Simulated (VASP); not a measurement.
A 63-atom supercell of BN (zinc blende) holds B vacancy in charge state -1. It is relaxed twice in a fixed cell: once without spin polarisation (0 μB, so an open-shell singlet is not tried) and once spin-polarised with the total moment held at 2 μB. The smearing leaves defect levels partly filled in both runs. The numbers are results of PBE GGA, VASP's PBE PAW potentials (set 64) (plane waves; VASP 6.6.1), not measurements. Run with PREC = Normal, LREAL = Auto, ISYM = 0, NELECT = 254.0, EDIFF = 1E-5, 400 eV cut-off, 1×1×1 Γ-centred mesh, Gaussian smearing of 0.050 eV, potentials B N.

The cell is charged, with a uniform compensating background. The supercell is sampled at Γ alone, which is coarse: total energies, pressure and levels can be off, energies of defects by several tenths of an eV.

Which spin state lies lower, and by how much?

The state with 2 μB lies lower than the unpolarised one, by 0.33 eV.

The cell is a supercell with a defect, built from BN (zinc blende).
